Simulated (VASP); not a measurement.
# LaS (Fm-3m) in VASP: single point with PBEsol

Aim: the single point of LaS with PBEsol.

All numbers are computed with VASP 6.6.1; they aren't measurements. Logs are shortened: lines on timing, memory, paths and dates and some standing lists are left out, and cuts for length are marked.

**1. The cell of the first run**

It takes space group Fm-3m (No. 225, cubic). Conventional cell: a = 5.805 Å, b = 5.805 Å, c = 5.805 Å, α = 90.00°, β = 90.00°, γ = 90.00°. La (site symmetry m-3m) has 6 S at 2.90 Å within 3.8 Å. S (site symmetry m-3m) has 6 La at 2.90 Å within 3.8 Å.

**2. Single point, PBEsol (24.46 Å³/atom)**

INCAR

```
ALGO     = Normal         # electronic algorithm
EDIFF    = 1E-6           # SCF threshold, eV
ENCUT    = 500            # plane-wave cutoff, eV
GGA      = PS             # functional
GGA_COMPAT= False        
ISIF     = 2              # what is computed and relaxed
ISMEAR   = 0              # smearing method
LASPH    = True           # aspherical terms in the spheres
LCHARG   = True           # write CHGCAR
LELF     = True           # ELF
LMAXMIX  = 6              # l up to which the mixer works
LREAL    = False          # projectors in reciprocal space
LVHAR    = True         
LWAVE    = False          # write WAVECAR
NBANDS   = 16             # bands
NELM     = 200            # most SCF steps
PREC     = Accurate       # precision mode
SIGMA    = 0.05           # smearing width, eV
```

KPOINTS

```
k-points
0
Gamma
  10 10 10
```

POSCAR

```
LaS
1.0
    0.0000000000      2.9026299933      2.9026299933
    2.9026299933      0.0000000000      2.9026299933
    2.9026299933      2.9026299933      0.0000000000
La S
1 1
Direct
    0.5000000000      0.5000000000      0.5000000000
    0.0000000000      0.0000000000      0.0000000000
```

Potentials or basis: VASP PAW PBE potentials, release 64 (La, S).

The run is started by

```
$ cat potpaw_PBE.64/La/POTCAR potpaw_PBE.64/S/POTCAR > POTCAR
$ mpirun -np 1 vasp_std > vasp.out
```

OUTCAR:

```text
EDIFF = 1E-6
   ENCUT = 500
   GGA = PS
   ISIF = 2
   ISMEAR = 0
   LASPH = True
   LREAL = False
   NELM = 200
   PREC = Accurate

 ion  position               nearest neighbor table
   1  0.500  0.500  0.500-   2 2.90   2 2.90   2 2.90   2 2.90   2 2.90   2 2.90
   2  0.000  0.000  0.000-   1 2.90   1 2.90   1 2.90   1 2.90   1 2.90   1 2.90

  LATTYP: Found a face centered cubic cell.
 ALAT       =     5.8052599866

  Lattice vectors:

 A1 = (   0.0000000000,   2.9026299933,   2.9026299933)
 A2 = (   2.9026299933,   0.0000000000,   2.9026299933)
 A3 = (   2.9026299933,   2.9026299933,   0.0000000000)

Analysis of symmetry for initial positions (statically):
=====================================================================
 Subroutine PRICEL returns:
 Original cell was already a primitive cell.

 Routine SETGRP: Setting up the symmetry group for a
 face centered cubic supercell.

 Subroutine GETGRP returns: Found 48 space group operations
 (whereof 48 operations were pure point group operations)
 out of a pool of 48 trial point group operations.

The static configuration has the point symmetry O_h .

Analysis of symmetry for dynamics (positions and initial velocities):
=====================================================================
 Subroutine PRICEL returns:
 Original cell was already a primitive cell.

 Routine SETGRP: Setting up the symmetry group for a
 face centered cubic supercell.

 Subroutine GETGRP returns: Found 48 space group operations
 (whereof 48 operations were pure point group operations)
 out of a pool of 48 trial point group operations.

The dynamic configuration has the point symmetry O_h .

 Subroutine INISYM returns: Found 48 space group operations
 (whereof 48 operations are pure point group operations),
 and found     1 'primitive' translations

----------------------------------------------------------------------------------------

                                     Primitive cell

  volume of cell :      48.9108

  direct lattice vectors                    reciprocal lattice vectors
     0.000000000  2.902629993  2.902629993    -0.172257574  0.172257574  0.172257574
     2.902629993  0.000000000  2.902629993     0.172257574 -0.172257574  0.172257574
     2.902629993  2.902629993  0.000000000     0.172257574  0.172257574 -0.172257574

  length of vectors
     4.104938703  4.104938703  4.104938703     0.298358870  0.298358870  0.298358870

  position of ions in fractional coordinates (direct lattice)
     0.500000000  0.500000000  0.500000000
     0.000000000  0.000000000  0.000000000

  ion indices of the primitive-cell ions
   primitive index   ion index
                 1           1
                 2           2

----------------------------------------------------------------------------------------

 KPOINTS: k-points

Automatic generation of k-mesh.
 Grid dimensions read from file:
 generate k-points for:   10   10   10

 Generating k-lattice:

  Cartesian coordinates                     Fractional coordinates (reciprocal lattice)
    -0.017225757  0.017225757  0.017225757     0.100000000  0.000000000  0.000000000
     0.017225757 -0.017225757  0.017225757     0.000000000  0.100000000  0.000000000
     0.017225757  0.017225757 -0.017225757     0.000000000  0.000000000  0.100000000

  Length of vectors
     0.029835887  0.029835887  0.029835887

  Shift w.r.t. Gamma in fractional coordinates (k-lattice)
     0.000000000  0.000000000  0.000000000

 Subroutine IBZKPT returns following result:
 ===========================================

 Found     47 irreducible k-points:

 Following reciprocal coordinates:
            Coordinates               Weight
  0.000000  0.000000  0.000000      1.000000
  0.100000  0.000000  0.000000      8.000000
  0.200000  0.000000  0.000000      8.000000
  0.300000  0.000000  0.000000      8.000000
  0.400000  0.000000  0.000000      8.000000
  0.500000  0.000000  0.000000      4.000000
[... 16 lines left out ...]
  0.300000  0.300000  0.000000      6.000000
  0.400000  0.300000  0.000000     24.000000
 [... further k-points ...]
   k-points           NKPTS =     47   k-points in BZ     NKDIM =     47   number of bands    NBANDS=     16
   number of dos      NEDOS =    301   number of ions     NIONS =      2
   total plane-waves  NPLWV =  27000
   dimension x,y,z NGX =    30 NGY =   30 NGZ =   30
   dimension x,y,z NGXF=    60 NGYF=   60 NGZF=   60
   ions per type =               1   1
   NGX,Y,Z   is equivalent  to a cutoff of  12.15, 12.15, 12.15 a.u.
   NGXF,Y,Z  is equivalent  to a cutoff of  24.30, 24.30, 24.30 a.u.
 SYSTEM =  unknown system
   PREC   = accura    normal or accurate (medium, high low for compatibility)
   ISTART =      0    job   : 0-new  1-cont  2-samecut
   ICHARG =      2    charge: 1-file 2-atom 10-const
   ISPIN  =      1    spin polarized calculation?
   LNONCOLLINEAR =      F non collinear calculations
   LSORBIT =      F    spin-orbit coupling
   LASPH  =      T    aspherical Exc in radial PAW
   ENCUT  =  500.0 eV  36.75 Ry    6.06 a.u.   7.48  7.48  7.48*2*pi/ulx,y,z
   NELM   =    200;   NELMIN=  2; NELMDL= -5     # of ELM steps
   EDIFF  = 0.1E-05   stopping-criterion for ELM
   LREAL  =      F    real-space projection
   EDIFFG = 0.1E-04   stopping-criterion for IOM
   NSW    =      0    number of steps for IOM
   IBRION =     -1    ionic relax: 0-MD 1-quasi-New 2-CG
   NFREE  =      0    steps in history (QN), initial steepest desc. (CG)
   ISIF   =      2    stress and relaxation
   ISYM   =      2    0-nonsym 1-usesym 2-fastsym
   POTIM  = 0.5000    time-step for ionic-motion
   TEBEG  =    0.0;   TEEND  =   0.0 temperature during run
   PSTRESS=    0.0 pullay stress
   NELECT =      17.0000    total number of electrons
   NUPDOWN=      -1.0000    fix difference up-down
   EMIN   =  10.00;   EMAX   =-10.00  energy-range for DOS
   EFERMI =   0.00;   METHOD = LEGACY
   ISMEAR =     0;   SIGMA  =   0.05  broadening in eV -4-tet -1-fermi 0-gaus
   EFERMI_NEDOS =   21; number of points for ismear=-14 and -15
   IALGO  =     38    algorithm
   IMIX   =      4    mixing-type and parameters
     AMIX     =   0.40;   BMIX     =  1.00
     AMIX_MAG =   1.60;   BMIX_MAG =  1.00
  volume/ion in A,a.u.               =      24.46       165.03
  Fermi-wavevector in a.u.,A,eV,Ry     =   1.151037  2.175145 18.026185  1.324887
  Thomas-Fermi vector in A             =   2.287698
   LORBIT       =      0    0 simple, 1 ext, 2 COOP (PROOUT), +10 PAW based schemes
   GGA     = PS    functional components
   LHFCALC =     F    Hartree Fock is set to
   AEXX    =    0.0000 exact exchange contribution
   IVDW    =     0    specifies the selected vdW correction
   LEPSILON=     F    determine dielectric tensor
   LRPA    =     F    only Hartree local field effects (RPA)
 non-spin polarized calculation
 Gauss-broadening in eV      SIGMA  =   0.05
  energy-cutoff  :      500.00
  volume of cell :       48.91
 maximum number of plane-waves:      1266
 NGX is ok and might be reduce to    30
   NGX = 15   NGY = 15   NGZ = 15

 number of electron      16.9999999 magnetization

 Free energy of the ion-electron system (eV)
  ---------------------------------------------------
  ext. energy  EPLUGINS =         0.00000000
  ---------------------------------------------------
  free energy    TOTEN  =       -14.19888736 eV

  energy without entropy =      -14.19825528  energy(sigma->0) =      -14.19857132

 E-fermi :   9.0400     XC(G=0): -10.3531

 val. band max:        9.0349068181   @ k =  -0.1000   0.1000   0.0000
 cond. band min:       9.1363190660   @ k =  -0.3000   0.4000   0.1000
 fundamental gap:      0.1014122479
 Fermi energy:         9.0400131583

 k-point     1 :       0.0000    0.0000    0.0000
  band No.  band energies     occupation
      1     -23.9124      2.00000
      2      -7.4167      2.00000
      3      -7.4167      2.00000
      4      -7.4167      2.00000
      5      -4.8768      2.00000
      6       5.7935      2.00000
[... 8 lines left out ...]
     15      10.6592      0.00000
     16      11.2921      0.00000

 k-point     2 :       0.1000    0.0000    0.0000
  band No.  band energies     occupation
      1     -23.9041      2.00000
      2      -7.6081      2.00000
      3      -7.4228      2.00000
      4      -7.4228      2.00000
      5      -4.6611      2.00000
      6       5.4376      2.00000
[... 8 lines left out ...]
     15      11.0688      0.00000
     16      11.2941      0.00000

 k-point     3 :       0.2000    0.0000    0.0000
  band No.  band energies     occupation
      1     -23.8821      2.00000
      2      -8.0131      2.00000
      3      -7.4387      2.00000
      4      -7.4387      2.00000
      5      -4.1889      2.00000
      6       4.6811      2.00000
[... 8 lines left out ...]
     15      11.2981      0.00000
     16      11.4194      0.00000

 k-point     4 :       0.3000    0.0000    0.0000
  band No.  band energies     occupation
      1     -23.8548      2.00000
      2      -8.4102      2.00000
      3      -7.4581      2.00000
      4      -7.4581      2.00000
      5      -3.6997      2.00000
      6       3.9268      2.00000
[... 8 lines left out ...]
     15      11.3034      0.00000
     16      11.6397      0.00000
[... 324 lines left out ...]
 k-point    22 :      -0.2000    0.2000    0.0000
  band No.  band energies     occupation
      1     -23.8457      2.00000
      2      -8.3411      2.00000
      3      -7.6545      2.00000
      4      -7.4417      2.00000
      5      -3.7458      2.00000
      6       3.8189      2.00000
[... 8 lines left out ...]
     15      11.2599      0.00000
     16      11.6319      0.00000

 k-point    23 :       0.3000    0.3000    0.0000
  band No.  band energies     occupation
      1     -23.8371      2.00000
      2      -8.1579      2.00000
      3      -7.6192      2.00000
      4      -7.6192      2.00000
      5      -4.2503      2.00000
      6       4.2049      2.00000
[... 8 lines left out ...]
     15      11.4246      0.00000
     16      11.5172      0.00000

 k-point    24 :       0.4000    0.3000    0.0000
  band No.  band energies     occupation
      1     -23.8199      2.00000
      2      -8.2374      2.00000
      3      -7.6841      2.00000
      4      -7.6488      2.00000
      5      -4.3006      2.00000
      6       4.4909      2.00000
[... 8 lines left out ...]
     15      11.3259      0.00000
     16      11.5389      0.00000

 [... further k-points ...]

------------------------ aborting loop because EDIFF is reached ----------------------------------------

  FORCE on cell =-STRESS in cart. coord.  units (eV):
  Direction    XX          YY          ZZ          XY          YZ          ZX
  --------------------------------------------------------------------------------------
  -------------------------------------------------------------------------------------
  Total       -0.0307948     -0.0307948     -0.0307948     -0.0000000     -0.0000000     -0.0000000
  in kB       -1.0087479     -1.0087479     -1.0087479     -0.0000000     -0.0000000     -0.0000000
  external PRESSURE =      -1.0087479 kB  Pullay stress =       0.0000000 kB

 VOLUME and BASIS-vectors are now :
 -----------------------------------------------------------------------------
  energy-cutoff  :      500.00
  volume of cell :       48.91
      direct lattice vectors                 reciprocal lattice vectors
     0.000000000  2.902629993  2.902629993    -0.172257574  0.172257574  0.172257574
     2.902629993  0.000000000  2.902629993     0.172257574 -0.172257574  0.172257574
     2.902629993  2.902629993  0.000000000     0.172257574  0.172257574 -0.172257574

 POSITION                                       TOTAL-FORCE (eV/Angst)
 -----------------------------------------------------------------------------------
      2.90263      2.90263      2.90263         0.000000      0.000000      0.000000
      0.00000      0.00000      0.00000        -0.000000     -0.000000     -0.000000
 -----------------------------------------------------------------------------------
    total drift:                               -0.000000     -0.000000      0.000000

  FREE ENERGIE OF THE ION-ELECTRON SYSTEM (eV)
  ---------------------------------------------------
  free  energy   TOTEN  =       -14.1988873647 eV

  energy  without entropy=      -14.1982552847  energy(sigma->0) =      -14.19857132
```

It took 55 s on 1 thread of Intel Xeon 8481C, shared host; peak memory 0.2 GiB.

Results:

```
Free energy            : -14.1989 eV
Pressure               : -0.1 GPa
Band gap on the k mesh : zero (an odd number of electrons rules out a gap without spin polarisation)
```

Levels at points of the mesh, in eV from the Fermi level:
| k point | band 6 | band 7 | band 8 | band 9 | band 10 | band 11 | band 12 | band 13 |
| --- | --- | --- | --- | --- | --- | --- | --- | --- |
| (0.00, 0.00, 0.00) | -3.25 | -3.25 | -3.25 | 0.14 | 0.14 | 0.14 | 1.16 | 1.16 |
| (0.50, 0.00, 0.00) | -5.84 | -4.81 | -4.81 | 1.21 | 1.65 | 1.65 | 2.04 | 2.04 |
| (0.50, 0.50, 0.00) | -3.61 | -3.27 | -3.27 | -1.99 | 1.86 | 1.87 | 2.01 | 2.01 |

Caveat: the PAW data sets were made with another functional, which shifts forces and pressure a little; spin-orbit coupling is left out, which moves the levels of the heavy elements; an odd number of electrons without spin polarisation forces a metal; a magnetic or distorted state may lie lower.

The gap in the log of VASP goes by the Fermi energy; the results here count the filled bands.